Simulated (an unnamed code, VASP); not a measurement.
# SiTe2: VASP beside the unnamed code, part 2 of 2

One calculation is typed for both programs; each brings its own data sets. How far apart do they land? The cell is generated by rule, not measured, and may not be a known phase. The cell is taken from a series of runs on this material, whose earlier steps may have relaxed, scaled, displaced or heated it; both programs get it as it stands.

VASP 6.6.1 and the unnamed code.

So far. Step 2 (VASP: single point, r2SCAN, pair 1): The run ends at a pressure of 0.01 GPa, with forces up to 0.036 eV/Å. Step 3 (unnamed code: single point, r2SCAN, pair 1): The run ends at a pressure of -0.02 GPa, with forces up to 0.036 eV/Å.

## Step 5: VASP: single point, r2SCAN, pair 2

Level of this step: r2SCAN; plane waves and PAW (Si, Te); invented cell (VASP).

With cell and atoms fixed, the geometry can't cause a difference; cores, projectors, grids and the points listed under the comparison can.

INCAR

```
SYSTEM = SiTe2
PREC = Accurate
ENCUT = 550
EDIFF = 1E-06
NELM = 120
ISMEAR = 1
SIGMA = 0.2
LREAL = .FALSE.
ALGO = Normal
METAGGA = R2SCAN
LASPH = .TRUE.
NBANDS = 22
LORBIT = 11
LWAVE = .FALSE.
LCHARG = .FALSE.
ISIF = 2
GGA_COMPAT = .FALSE.
LMIXTAU = .TRUE.
KPAR = 2
```

POSCAR

```
SiTe2
1.0
    6.4836180842      0.0000000000      0.0000000000
    0.0000000000      6.4836180842      0.0000000000
    0.0000000000      0.0000000000      4.0218749053
Si Te
2 4
Direct
    0.0000000000      0.0000000000      0.0000000000
    0.5000000000      0.5000000000      0.5000000000
    0.3107319119      0.2932822281      0.0000000000
    0.6892680881      0.7067177719      0.0000000000
    0.8107319119      0.2067177719      0.5000000000
    0.1892680881      0.7932822281      0.5000000000
```

KPOINTS

```
Automatic mesh
0
Gamma
6 6 12
0 0 0
```

PAW data sets: Si and Te (PBE family, release 64).

Launch:

```
> mpirun -np 2 vasp_std
```

Numbers of over 12 decimals in the logs are rounded to 6 here.

Log:

```text
[banner, memory and clock lines left out]
running    2 mpi-ranks, on    1 nodes
[...]
[... a notice as in an earlier step ...]

 LDA part: xc-table for (None), standard interpolation
 POSCAR, INCAR and KPOINTS ok, starting setup
[...]
entering main loop
       N       E                     dE             d eps       ncg     rms          rms(c)
DAV:   1     0.423836933047E+02    0.42384E+02   -0.12585E+04  4928   0.126E+03
DAV:   2    -0.111809422424E+03   -0.15419E+03   -0.14746E+03  6420   0.181E+02
DAV:   3    -0.122394014411E+03   -0.10585E+02   -0.10209E+02  6102   0.490E+01
DAV:   4    -0.122631756426E+03   -0.23774E+00   -0.23682E+00  6104   0.853E+00
[...]
DAV:  18    -0.117583244933E+03   -0.19460E-04   -0.66984E-06  5414   0.246E-02    0.114E-02
DAV:  19    -0.117583246125E+03   -0.11915E-05   -0.72970E-07  2902   0.780E-03    0.799E-03
DAV:  20    -0.117583246186E+03   -0.60943E-07   -0.12995E-07  2746   0.275E-03
   1 F= -.11758325E+03 E0= -.11758363E+03  d E =0.114860E-02
```

OUTCAR, selected parts (step 5):

```text
  Total       -0.0887368     -0.0221778     -0.0315248     -0.0000000      0.0000000      0.0000000
  in kB       -0.8409127     -0.2101672     -0.2987446     -0.0000000      0.0000000      0.0000000
  external PRESSURE =      -0.4499415 kB  Pullay stress =       0.0000000 kB

 POSITION                                       TOTAL-FORCE (eV/Angst)
 -----------------------------------------------------------------------------------
      0.00000      0.00000      0.00000         0.000000     -0.000000      0.000000
      3.24181      3.24181      2.01094         0.000000     -0.000000      0.000000
      2.01467      1.90153      0.00000         0.043224     -0.055344      0.000000
      4.46895      4.58209      0.00000        -0.043224      0.055344     -0.000000
      5.25648      1.34028      2.01094         0.043224      0.055344      0.000000
      1.22714      5.14334      2.01094        -0.043224     -0.055344      0.000000
 -----------------------------------------------------------------------------------
    total drift:                               -0.000000      0.000000      0.000000

  FREE ENERGIE OF THE ION-ELECTRON SYSTEM (eV)
  ---------------------------------------------------
  free  energy   TOTEN  =      -117.5832461856 eV

  energy  without entropy=     -117.5843947816  energy(sigma->0) =     -117.58362905

[... 2 parts as in an earlier step ...]

[... 1 further part left out ...]
[key lines of the parts left out:]
E-fermi :   5.9998
```

The run ends at a pressure of -0.04 GPa, with forces up to 0.070 eV/Å.

## Step 6: unnamed code: single point, r2SCAN, pair 2

The same cell, functional, mesh and smearing now go to the unnamed code, which takes its cutoff from its data sets.

The cell is taken from a series of runs on this material, whose earlier steps may have relaxed, scaled, displaced or heated it; both programs get it as it stands.

input.yaml

```yaml
crystal:
  lattice:
    - [6.4836180842, 0.0, 0.0]
    - [0.0, 6.4836180842, 0.0]
    - [0.0, 0.0, 4.0218749053]
  atoms:
    - { symbol: Si, position: [0.0, 0.0, 0.0] }
    - { symbol: Si, position: [0.5, 0.5, 0.5] }
    - { symbol: Te, position: [0.3107319119, 0.2932822281, 0.0] }
    - { symbol: Te, position: [0.6892680881, 0.7067177719, 0.0] }
    - { symbol: Te, position: [0.8107319119, 0.2067177719, 0.5] }
    - { symbol: Te, position: [0.1892680881, 0.7932822281, 0.5] }
kpoints:
  mp_grid: { grid: [6, 6, 12] }
hamiltonian:
  xc: r2scan
scf:
  occupations: { method: methfessel_paxton, width: 0.2 }
output:
  forces: true
  stress: true
  eigenvalues: true
```

Launch:

```
> dft run input.yaml --threads 8 --pin off --max-ram 14336MiB --backend cpu --events-out ev --progress --plain --runs-dir out
```

Log:

```text
[...]
Crystal: 6 atoms, lattice volume = 169.069 Å³
Basis set: ecut = 500 eV, 4307 PW (Γ), exchange–correlation on 192×192×120 points (64 copies of the dense FFT grid, shifted against one another)
Bands: 44, of which v1, the nominal top of the filled ones, is band 36 counted from 1 (35 counted from 0)
Symmetry: 8 space group operations
[...]
k-points: 112 of 432
[...]
k-point 0: bands = [... 32 lower, 7.3086, 7.3990, 8.3409, 8.5330, 8.8208, 9.2646, 10.4434, 10.4687, ... 4 higher]
  k-point 1: bands = [... 32 lower, 6.8886, 7.7203, 8.4301, 8.5641, 9.1632, 9.2382, 10.7702, 10.7816, ... 4 higher]
  k-point 2: bands = [... 32 lower, 5.9844, 8.3064, 8.3446, 8.3993, 8.8614, 10.1920, 11.1101, 11.3570, ... 4 higher]
  k-point 111: bands = [... 32 lower, 7.1856, 7.1856, 7.6405, 7.6405, 8.2132, 8.2132, 11.8153, 11.8153, ... 4 higher]
[key lines of the parts left out:]
SCF converged after 8 iterations
Free energy (F): -29255.814581 eV
Fermi energy:    8.349619 eV
P = ⅓ Tr σ = -0.0725 GPa (-0.725 kbar)
```

It took 21 s on 8 threads of Arm Neoverse N1, shared host; peak memory 1.5 GiB.

The run ends at a pressure of -0.07 GPa, with forces up to 0.071 eV/Å.

## Step 7: Differences

What differs besides the data sets and the points named for the pairs above, as far as they apply: the data sets hold 72 valence electrons in the unnamed code (on its default PAW (the set named soft_2) files) and 32 in VASP. Total energies have different zeros and are not compared.

Compared:

| quantity | unnamed code | VASP | difference |
| --- | --- | --- | --- |
| pressure (GPa) | -0.07 | -0.04 | -0.03 |

Forces (eV/Å; atoms numbered as in POSCAR):

| atom | unnamed code x, y, z | VASP x, y, z |
| --- | --- | --- |
| Si1 | 0.000, 0.000, 0.000 | 0.000, 0.000, 0.000 |
| Si2 | 0.000, 0.000, 0.000 | 0.000, 0.000, 0.000 |
| Te3 | 0.048, -0.053, 0.000 | 0.043, -0.055, 0.000 |
| Te4 | -0.048, 0.053, 0.000 | -0.043, 0.055, 0.000 |
| Te5 | 0.048, 0.053, 0.000 | 0.043, 0.055, 0.000 |
| Te6 | -0.048, -0.053, 0.000 | -0.043, -0.055, 0.000 |

The forces differ by 2.4 meV/Å r.m.s., which is 7.3 % of the r.m.s. force of 0.033 eV/Å (both taken over all components).

## Step 8: Results

| Property | Result |
| --- | --- |
| difference in pressure (single point, r2SCAN, pair 1) | -0.027 GPa |
| r.m.s. force difference (single point, r2SCAN, pair 2) | 2.4 meV/Å |

**Reading.** The r.m.s. force difference is 2.4 meV/Å (single point, r2SCAN, pair 2), within the 12 meV/Å picked in this series as the mark of a large difference. The data sets hold unlike numbers of valence electrons (72 in the unnamed code and 32 in VASP), so part of the differences may come from the potentials. How closely two codes agree says nothing of how well the functional describes the real material.

[Lines on the potential files, build, host, timing and source positions are cut from VASP's logs without a mark.]

[Logs are printed without paths, hosts, clocks, repeated set-up lines and the standing remarks that a program may print on its own settings, such as how far it seeks lower states.]

[Hosts, paths, dates, database ids (printed as entryN), source tags and the programs' standing remarks are cut or masked in the printed files.]

[VASP runs that did not converge can be left out without a line of their own.]
